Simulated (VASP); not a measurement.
# Mg12O11 (a cell with a defect) in VASP: further runs

The runs below take Mg12O11 (a cell with a defect) through single point, with PBEsol.

All numbers are computed with VASP 6.6.1; they aren't measurements. Logs are shortened: lines on timing, memory, paths and dates and some standing lists are left out, and cuts for length are marked.

**1. The cell of the first run**

The cell holds a defect, 23 atoms: a = 5.960 Å, b = 5.960 Å, c = 8.940 Å, α = 60.00°, β = 60.00°, γ = 60.00°.

**2. Single point, PBEsol**

Input file INCAR:

```
PREC     = Accurate       # precision mode
ENCUT    = 520            # plane-wave cutoff, eV
EDIFF    = 1E-6           # SCF threshold, eV
ISMEAR   = -1             # smearing method
SIGMA    = 0.05           # smearing width, eV
LREAL    = F              # projectors in reciprocal space
LASPH    = T              # aspherical terms in the spheres
NELM     = 120            # most SCF steps
ALGO     = Normal         # electronic algorithm
ISIF     = 2              # what is computed and relaxed
LWAVE    = F              # write WAVECAR
LCHARG   = T              # write CHGCAR
GGA      = PS             # functional
LELF     = T              # ELF
LVHAR    = T            
ISYM     = 0            
NBANDS   = 62             # bands
GGA_COMPAT= F
```

Input file KPOINTS:

```
Automatic mesh
0
Gamma
  1 1 1
  0.25 0.25 0.25
```

Input file POSCAR:

```
Mg12O11
1.0
    0.0000000000      4.2144040000      4.2144040000
    4.2144040000      0.0000000000      4.2144040000
    6.3216060000      6.3216060000      0.0000000000
O Mg
11 12
Direct
    0.7490000000      0.2501610000      0.1664650000
    0.7488010000      0.2500390000      0.8336390000
    0.2503770000      0.7516520000      0.1664270000
    0.7487940000      0.2501820000      0.5000970000
    0.2473320000      0.7486430000      0.8337140000
    0.2489470000      0.2501010000      0.5000650000
    0.7496530000      0.7507460000      0.1657110000
    0.7478600000      0.7496800000      0.8344000000
    0.2492200000      0.2512220000      0.1657350000
    0.2482880000      0.2493290000      0.8343710000
    0.7489310000      0.7501000000      0.5000180000
    0.9990820000      0.9999090000      0.0000650000
    0.9968920000      0.0015420000      0.6689790000
    0.5008300000      0.4987480000      0.3311200000
    0.9975470000      0.0020180000      0.3311540000
    0.4985420000      0.5004630000      0.0000460000
    0.5002360000      0.4982110000      0.6689780000
    0.9994510000      0.5008350000      0.9989820000
    0.5001270000      0.0013250000      0.3325290000
    0.9976410000      0.4989500000      0.6675690000
    0.4981530000      0.9995340000      0.0011150000
    0.9988500000      0.5001340000      0.3338230000
    0.4988110000      0.0002050000      0.6662900000
```

Potentials or basis: VASP PAW PBE potentials, release 64 (O, Mg).

Started as:

```
$ cat potpaw_PBE.64/O/POTCAR potpaw_PBE.64/Mg/POTCAR > POTCAR
$ mpirun -np 1 vasp_std > vasp.out
```

OUTCAR:

```text
PREC = Accurate
   ENCUT = 520
   EDIFF = 1E-6
   ISMEAR = -1
   LREAL = F
   LASPH = T
   NELM = 120
   ISIF = 2
   GGA = PS
   ISYM = 0

 ion  position               nearest neighbor table
   1  0.749  0.250  0.166-  14 2.09  15 2.09  19 2.10  12 2.11  16 2.11  18 2.11
   2  0.749  0.250  0.834-  13 2.09  17 2.09  20 2.10  12 2.11  16 2.11  21 2.11
   3  0.250  0.752  0.166-  21 2.09  15 2.10  14 2.10  16 2.11  12 2.11  22 2.12
   4  0.749  0.250  0.500-  23 2.11  22 2.11  17 2.11  13 2.11  14 2.11  15 2.11
   5  0.247  0.749  0.834-  18 2.09  17 2.10  13 2.10  16 2.11  12 2.11  23 2.12
   6  0.249  0.250  0.500-  23 2.10  22 2.10  19 2.11  20 2.11  14 2.11  13 2.11
   7  0.750  0.751  0.166-  21 2.10  12 2.10  18 2.11  19 2.11  14 2.11  22 2.11
   8  0.748  0.750  0.834-  18 2.10  16 2.10  21 2.11  13 2.11  20 2.11  23 2.11
   9  0.249  0.251  0.166-  16 2.10  21 2.10  18 2.11  15 2.11  22 2.11  19 2.11
  10  0.248  0.249  0.834-  18 2.10  12 2.10  21 2.11  17 2.11  20 2.11  23 2.11
  11  0.749  0.750  0.500-  22 2.10  23 2.11  20 2.11  19 2.11  15 2.11  17 2.11
  12  0.999  1.000  0.000-   7 2.10  10 2.10   1 2.11   2 2.11   5 2.11   3 2.11  13 2.96  15 2.96
                            19 2.97  20 2.97  16 2.98  21 2.98  18 2.98  23 2.98  22 2.98  18 2.98
  13  0.997  0.002  0.669-   2 2.09   5 2.10   6 2.11   8 2.11   4 2.11  17 2.96  20 2.96  12 2.96
                            18 2.97  21 2.97  23 2.98  22 2.98  23 2.98  20 3.00  17 3.00  19 3.00
  14  0.501  0.499  0.331-   1 2.09   3 2.10   6 2.11   7 2.11   4 2.11  19 2.96  15 2.96  16 2.96
                            21 2.97  18 2.97  22 2.98  23 2.98  22 2.98  15 3.00  19 3.00  20 3.00
  15  0.998  0.002  0.331-   1 2.09   3 2.10  11 2.11   9 2.11   4 2.11  14 2.96  19 2.96  12 2.96
                            21 2.97  18 2.97  22 2.98  23 2.98  22 2.98  19 3.00  14 3.00  20 3.00
  16  0.499  0.500  0.000-   8 2.10   9 2.10   2 2.11   1 2.11   5 2.11   3 2.11  17 2.96  14 2.96
                            20 2.97  19 2.97  12 2.98  21 2.98  18 2.98  22 2.98  23 2.98  18 2.98
  17  0.500  0.498  0.669-   2 2.09   5 2.10  11 2.11  10 2.11   4 2.11  13 2.96  20 2.96  16 2.96
                            18 2.97  21 2.97  23 2.98  22 2.98  23 2.98  20 3.00  13 3.00  19 3.00
  18  0.999  0.501  0.999-   5 2.09  10 2.10   8 2.10   9 2.11   7 2.11   1 2.11  13 2.97  17 2.97
                            14 2.97  15 2.97  20 2.97  12 2.98  16 2.98  21 2.98  21 2.98  16 2.98
  19  0.500  0.001  0.333-   1 2.10  11 2.11   6 2.11   7 2.11   9 2.11  14 2.96  15 2.96  12 2.97
                            16 2.97  21 2.97  23 2.98  22 2.98  22 2.98  15 3.00  14 3.00  17 3.00
  20  0.998  0.499  0.668-   2 2.10  11 2.11   6 2.11  10 2.11   8 2.11  17 2.96  13 2.96  12 2.97
                            16 2.97  18 2.97  22 2.98  23 2.98  23 2.98  13 3.00  17 3.00  15 3.00
  21  0.498  1.000  0.001-   3 2.09   7 2.10   9 2.10   8 2.11  10 2.11   2 2.11  15 2.97  14 2.97
                            17 2.97  13 2.97  19 2.97  12 2.98  16 2.98  18 2.98  18 2.98  16 2.98
  22  0.999  0.500  0.334-  11 2.10   6 2.10   4 2.11   9 2.11   7 2.11   3 2.12  15 2.98  14 2.98
                            20 2.98  19 2.98  19 2.98  16 2.98  12 2.98  13 2.98  17 2.98  14 2.98
  23  0.499  0.000  0.666-   6 2.10  11 2.11   4 2.11   8 2.11  10 2.11   5 2.12  13 2.98  17 2.98
                            19 2.98  20 2.98  20 2.98  16 2.98  12 2.98  14 2.98  15 2.98  17 2.98

IMPORTANT INFORMATION: All symmetrisations will be switched off!
NOSYMM: (Re-)initialisation of all symmetry stuff for point group C_1.

----------------------------------------------------------------------------------------

                                     Primitive cell

  volume of cell :     224.5586

  direct lattice vectors                    reciprocal lattice vectors
     0.000000000  4.214404000  4.214404000    -0.118640738  0.118640738  0.118640738
     4.214404000  0.000000000  4.214404000     0.118640738 -0.118640738  0.118640738
     6.321606000  6.321606000  0.000000000     0.079093825  0.079093825 -0.079093825

  length of vectors
     5.960067294  5.960067294  8.940100941     0.205491786  0.205491786  0.136994524

  position of ions in fractional coordinates (direct lattice)
     0.749000000  0.250161000  0.166465000
     0.748801000  0.250039000  0.833639000
     0.250377000  0.751652000  0.166427000
     0.748794000  0.250182000  0.500097000
     0.247332000  0.748643000  0.833714000
     0.248947000  0.250101000  0.500065000
[... 15 lines left out ...]
     0.998850000  0.500134000  0.333823000
     0.498811000  0.000205000  0.666290000

  ion indices of the primitive-cell ions
   primitive index   ion index
                 1           1
                 2           2
                 3           3
                 4           4
                 5           5
                 6           6
[... 15 lines left out ...]
                22          22
                23          23

----------------------------------------------------------------------------------------

 KPOINTS: Automatic mesh

Automatic generation of k-mesh.
 Grid dimensions read from file:
 generate k-points for:    1    1    1

 Generating k-lattice:

  Cartesian coordinates                     Fractional coordinates (reciprocal lattice)
    -0.118640738  0.118640738  0.118640738     1.000000000  0.000000000  0.000000000
     0.118640738 -0.118640738  0.118640738     0.000000000  1.000000000  0.000000000
     0.079093825  0.079093825 -0.079093825     0.000000000  0.000000000  1.000000000

  Length of vectors
     0.205491786  0.205491786  0.136994524

  Shift w.r.t. Gamma in fractional coordinates (k-lattice)
     0.250000000  0.250000000  0.250000000

 Subroutine IBZKPT returns following result:
 ===========================================

 Found      1 irreducible k-points:

 Following reciprocal coordinates:
            Coordinates               Weight
  0.250000  0.250000  0.250000      2.000000
   k-points           NKPTS =      1   k-points in BZ     NKDIM =      1   number of bands    NBANDS=     62
   number of dos      NEDOS =    301   number of ions     NIONS =     23
   total plane-waves  NPLWV = 161280
   dimension x,y,z NGX =    48 NGY =   48 NGZ =   70
   dimension x,y,z NGXF=    96 NGYF=   96 NGZF=  140
   ions per type =              11  12
   NGX,Y,Z   is equivalent  to a cutoff of  13.39, 13.39, 13.02 a.u.
   NGXF,Y,Z  is equivalent  to a cutoff of  26.78, 26.78, 26.03 a.u.
 SYSTEM =  unknown system
   PREC   = accura    normal or accurate (medium, high low for compatibility)
   ISTART =      0    job   : 0-new  1-cont  2-samecut
   ICHARG =      2    charge: 1-file 2-atom 10-const
   ISPIN  =      1    spin polarized calculation?
   LNONCOLLINEAR =      F non collinear calculations
   LSORBIT =      F    spin-orbit coupling
   LASPH  =      T    aspherical Exc in radial PAW
   ENCUT  =  520.0 eV  38.22 Ry    6.18 a.u.  11.08 11.08 16.62*2*pi/ulx,y,z
   NELM   =    120;   NELMIN=  2; NELMDL= -5     # of ELM steps
   EDIFF  = 0.1E-05   stopping-criterion for ELM
   LREAL  =      F    real-space projection
   EDIFFG = 0.1E-04   stopping-criterion for IOM
   NSW    =      0    number of steps for IOM
   IBRION =     -1    ionic relax: 0-MD 1-quasi-New 2-CG
   NFREE  =      0    steps in history (QN), initial steepest desc. (CG)
   ISIF   =      2    stress and relaxation
   ISYM   =      0    0-nonsym 1-usesym 2-fastsym
   POTIM  = 0.5000    time-step for ionic-motion
   TEBEG  =    0.0;   TEEND  =   0.0 temperature during run
   PSTRESS=    0.0 pullay stress
   NELECT =      90.0000    total number of electrons
   NUPDOWN=      -1.0000    fix difference up-down
   EMIN   =  10.00;   EMAX   =-10.00  energy-range for DOS
   EFERMI =   0.00;   METHOD = LEGACY
   ISMEAR =    -1;   SIGMA  =   0.05  broadening in eV -4-tet -1-fermi 0-gaus
   EFERMI_NEDOS =   21; number of points for ismear=-14 and -15
   IALGO  =     38    algorithm
   IMIX   =      4    mixing-type and parameters
     AMIX     =   0.40;   BMIX     =  1.00
     AMIX_MAG =   1.60;   BMIX_MAG =  1.00
  volume/ion in A,a.u.               =       9.76        65.89
  Fermi-wavevector in a.u.,A,eV,Ry     =   1.207014  2.280926 19.822104  1.456884
  Thomas-Fermi vector in A             =   2.342665
   LORBIT       =      0    0 simple, 1 ext, 2 COOP (PROOUT), +10 PAW based schemes
   GGA     = PS    functional components
   LHFCALC =     F    Hartree Fock is set to
   AEXX    =    0.0000 exact exchange contribution
   IVDW    =     0    specifies the selected vdW correction
   LEPSILON=     F    determine dielectric tensor
   LRPA    =     F    only Hartree local field effects (RPA)
 non-spin polarized calculation
  energy-cutoff  :      520.00
  volume of cell :      224.56
 maximum number of plane-waves:      6045
 NGX is ok and might be reduce to    48
   NGX = 23   NGY = 23   NGZ = 33

 number of electron      90.0000014 magnetization

 Free energy of the ion-electron system (eV)
  ---------------------------------------------------
  ext. energy  EPLUGINS =         0.00000000
  ---------------------------------------------------
  free energy    TOTEN  =      -137.43062640 eV

  energy without entropy =     -137.43062640  energy(sigma->0) =     -137.43062640

 E-fermi :   6.1956     XC(G=0): -11.1224

 val. band max:        4.9309519830   @ k =   0.2500   0.2500   0.2500
 cond. band min:       8.8753526068   @ k =   0.2500   0.2500   0.2500
 fundamental gap:      3.9444006238
 Fermi energy:         6.1955880093

 k-point     1 :       0.2500    0.2500    0.2500
  band No.  band energies     occupation
      1     -14.1333      2.00000
      2     -13.3449      2.00000
      3     -13.3085      2.00000
      4     -13.2905      2.00000
      5     -13.0369      2.00000
      6     -13.0034      2.00000
[... 49 lines left out ...]
     56      12.7083      0.00000
     57      12.9736      0.00000
 [bands above 57 left out]

------------------------ aborting loop because EDIFF is reached ----------------------------------------

  FORCE on cell =-STRESS in cart. coord.  units (eV):
  Direction    XX          YY          ZZ          XY          YZ          ZX
  --------------------------------------------------------------------------------------
  -------------------------------------------------------------------------------------
  Total        3.6882188      3.6856959      0.4263853     -3.8795690     -0.1883212     -0.1889341
  in kB       26.3146443     26.2966443      3.0421672    -27.6798868     -1.3436309     -1.3480043
  external PRESSURE =      18.5511519 kB  Pullay stress =       0.0000000 kB

 VOLUME and BASIS-vectors are now :
 -----------------------------------------------------------------------------
  energy-cutoff  :      520.00
  volume of cell :      224.56
      direct lattice vectors                 reciprocal lattice vectors
     0.000000000  4.214404000  4.214404000    -0.118640738  0.118640738  0.118640738
     4.214404000  0.000000000  4.214404000     0.118640738 -0.118640738  0.118640738
     6.321606000  6.321606000  0.000000000     0.079093825  0.079093825 -0.079093825

 POSITION                                       TOTAL-FORCE (eV/Angst)
 -----------------------------------------------------------------------------------
      2.10661      4.20891      4.21087         0.001327     -0.005049      0.001074
      6.32370      8.42569      4.20952         0.004831     -0.000088     -0.001104
      4.21985      2.10728      4.22296         0.004471      0.003196      0.008622
      4.21578      6.31714      4.21009        -0.003791     -0.000135      0.001537
      8.42550      6.31277      4.19744        -0.004953     -0.006207     -0.007879
      4.21524      4.21038      2.10319         0.000997     -0.003707     -0.001326
[... 15 lines left out ...]
      4.21806      6.31985      6.31732         0.001518      0.001670     -0.000748
      4.21289      6.31421      2.10306        -0.003351     -0.000233      0.000818
 -----------------------------------------------------------------------------------
    total drift:                               -0.000615      0.000599      0.000499

  FREE ENERGIE OF THE ION-ELECTRON SYSTEM (eV)
  ---------------------------------------------------
  free  energy   TOTEN  =      -137.4306264042 eV

  energy  without entropy=     -137.4306264042  energy(sigma->0) =     -137.43062640
```

Run time: 2.2 min. Hardware: 1 thread of Intel Xeon 8259CL, shared host; peak memory 0.36 GiB.

What came out:

| Quantity | Value |
| --- | --- |
| Free energy | -137.4306 eV |
| Pressure | 1.9 GPa |
| Largest force | 0.011 eV/Å |

Forces in eV/Å, atoms in the order of the input:
```
O    0.001 -0.005  0.001
O    0.005  0.000 -0.001
O    0.004  0.003  0.009
O   -0.004  0.000  0.002
O   -0.005 -0.006 -0.008
O    0.001 -0.004 -0.001
O   -0.002  0.010  0.002
O   -0.002 -0.005 -0.001
O    0.000  0.005  0.002
O   -0.007  0.003 -0.003
O    0.004  0.000 -0.001
Mg   0.000  0.000  0.000
Mg   0.008  0.002  0.002
Mg  -0.009 -0.001 -0.002
Mg   0.001 -0.011 -0.001
Mg  -0.001  0.002 -0.001
Mg   0.002  0.008  0.001
Mg   0.000  0.000  0.003
Mg   0.002 -0.002  0.006
Mg   0.000  0.000 -0.006
Mg   0.002  0.001 -0.002
Mg   0.002  0.002 -0.001
Mg  -0.003  0.000  0.001
```

Stress tensor (GPa, compression positive):
```
 2.63 -2.77 -0.13
-2.77  2.63 -0.13
-0.13 -0.13  0.30
```

Levels at points of the mesh, in eV from the Fermi level:
| k point | band 42 | band 43 | band 44 | band 45 | band 46 | band 47 | band 48 | band 49 |
| --- | --- | --- | --- | --- | --- | --- | --- | --- |
| (0.25, 0.25, 0.25) | -3.89 | -3.60 | -3.55 | -1.26 | 2.68 | 3.48 | 3.68 | 4.15 |

Caveat: the k points lie up to 1.29 Å⁻¹ apart; the PAW data sets were made with another functional, which shifts forces and pressure a little.

**3. Single point, PBEsol**

Input file INCAR:

```
SYSTEM = Mg12O11
  PREC = Accurate
  ENCUT = 520
  EDIFF = 1E-6
  ISMEAR = -1
  SIGMA = 0.05
  LREAL = .False.
  LASPH = .True.
  NELM = 120
  ALGO = Normal
  ISIF = 2
  LWAVE = .False.
  LCHARG = .False.
  GGA = PS
  NBANDS = 62
  NELECT = 88.0
  ISYM = 0
  GGA_COMPAT = .False.
```

KPOINTS is that of step 2.

Input file POSCAR:

```
Mg12O11
1.0
    0.0000000000      4.2144040000      4.2144040000
    4.2144040000      0.0000000000      4.2144040000
    6.3216060000      6.3216060000      0.0000000000
O Mg
11 12
Direct
    0.7542990000      0.2556270000      0.1567010000
    0.7434630000      0.2446800000      0.8434500000
    0.2480970000      0.7496240000      0.1733490000
    0.7490670000      0.2499250000      0.4999850000
    0.2494180000      0.7508160000      0.8268530000
    0.2488900000      0.2503600000      0.5000890000
    0.7393310000      0.7488680000      0.1743430000
    0.7582650000      0.7513890000      0.8257490000
    0.2476640000      0.2407770000      0.1742760000
    0.2502600000      0.2595870000      0.8257230000
    0.7483660000      0.7500470000      0.5000600000
    0.0026020000      0.9965040000      0.0000380000
    0.9787190000      0.0155170000      0.6825860000
    0.5189580000      0.4848390000      0.3175490000
    0.9834110000      0.0203860000      0.3175590000
    0.4951750000      0.5038300000      0.0000720000
    0.5142300000      0.4799770000      0.6825940000
    0.0020270000      0.5033460000      0.9947460000
    0.5179600000      0.0191730000      0.3173620000
    0.9798110000      0.4810840000      0.6827400000
    0.4957050000      0.9970430000      0.0053140000
    0.9968190000      0.4982030000      0.3353900000
    0.5008260000      0.0021240000      0.6647630000
```

Potentials or basis: VASP PAW PBE potentials, release 64 (O, Mg).

Started as:

```
$ cat potpaw_PBE.64/O/POTCAR potpaw_PBE.64/Mg/POTCAR > POTCAR
$ mpirun -np 1 vasp_std > vasp.out
```

Wall time 2 min (1 thread of Intel Xeon 8259CL, shared host); peak memory 0.36 GiB.

It converged, with:

* Free energy: -147.2076 eV
* Largest force: 0.042 eV/Å

Forces in eV/Å, atoms in the order of the input:
```
O   -0.006 -0.007  0.010
O    0.003  0.001 -0.009
O   -0.002  0.002 -0.011
O    0.004  0.005 -0.001
O   -0.002  0.000  0.012
O    0.000 -0.004 -0.001
O    0.004  0.014 -0.004
O   -0.006 -0.012  0.010
O    0.016  0.006 -0.010
O   -0.008 -0.007  0.005
O    0.003  0.008  0.009
Mg   0.017 -0.015 -0.004
Mg   0.039  0.005 -0.002
Mg  -0.042 -0.006  0.003
Mg  -0.009 -0.040  0.004
Mg  -0.014  0.015 -0.001
Mg   0.005  0.039 -0.002
Mg   0.005  0.004 -0.007
Mg  -0.003 -0.009  0.032
Mg   0.005  0.004 -0.034
Mg   0.000  0.001  0.003
Mg  -0.025 -0.023  0.019
Mg   0.019  0.019 -0.019
```

Levels at points of the mesh, in eV from the Fermi level:
```
           k point  band 40  band 41  band 42  band 43  band 44  band 45  band 46  band 47  band 48  band 49
(0.25, 0.25, 0.25)    -1.55    -1.49    -1.38    -1.20    -1.13     1.11     5.14     6.03     6.20     6.57
```

Caveat: the k points lie up to 1.29 Å⁻¹ apart; the cell carries a net charge on a neutralising background, which shifts energy and pressure; the cell is charged against a uniform background, so pressure and absolute levels hang on convention; the PAW data sets were made with another functional, which shifts forces and pressure a little.
